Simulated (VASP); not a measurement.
A run of VASP 6.6.1 is set up as follows.

INCAR

```
SYSTEM = SiSeS
PREC = Accurate
ENCUT = 520
EDIFF = 1E-7
ISMEAR = 0
SIGMA = 0.1
LREAL = .False.
LASPH = .True.
NELM = 100
ALGO = Normal
ISIF = 2
LWAVE = .False.
LCHARG = .True.
LDIPOL = .True.
IDIPOL = 3
DIPOL = 0.5 0.5 0.500
GGA = PE
IVDW = 12
LELF = .True.
LVHAR = .True.
LVACPOTAV = .True.
NBANDS = 15
```

Contents of KPOINTS:

```
Automatic mesh
0
Gamma
  9 9 1
  0 0 0
```

File POSCAR:

```
SiSeS
1.0
    2.9118701600      0.0000000000      0.0000000000
   -1.4559350800      2.5217535311      0.0000000000
    0.0000000000      0.0000000000     32.0000000000
Si S Se
1 1 1
Direct
    0.0000000000      0.0000000000      0.5000000000
    0.3333333333      0.6666666667      0.5427144869
    0.3333333333      0.6666666667      0.4572855131
```

Potentials or basis: VASP PAW PBE potentials, release 64 (Si, S, Se).

Launch:

```sh
$ cat potpaw_PBE.64/Si/POTCAR potpaw_PBE.64/S/POTCAR potpaw_PBE.64/Se/POTCAR > POTCAR
$ mpirun -np 1 vasp_std > vasp.out
```

Problem. Estimate the dispersion energy per atom.

Solution. -0.359 eV.

Problem. What does it give for the band gap on the k mesh?

Solution. None (metal or under the smearing width).

Problem. Estimate the largest force.

Solution. 7.979 eV/Å.

Forces on the atoms (eV/Å):
```
Si   0.000  0.000  3.999
S    0.000  0.000  3.979
Se   0.000  0.000 -7.979
```

The PBE+D3(BJ) single point behind this (3 atoms in its input) took 75 s (wall time) on one MPI rank of Intel Xeon Platinum 8488C (Sapphire Rapids). The host was shared with other jobs.
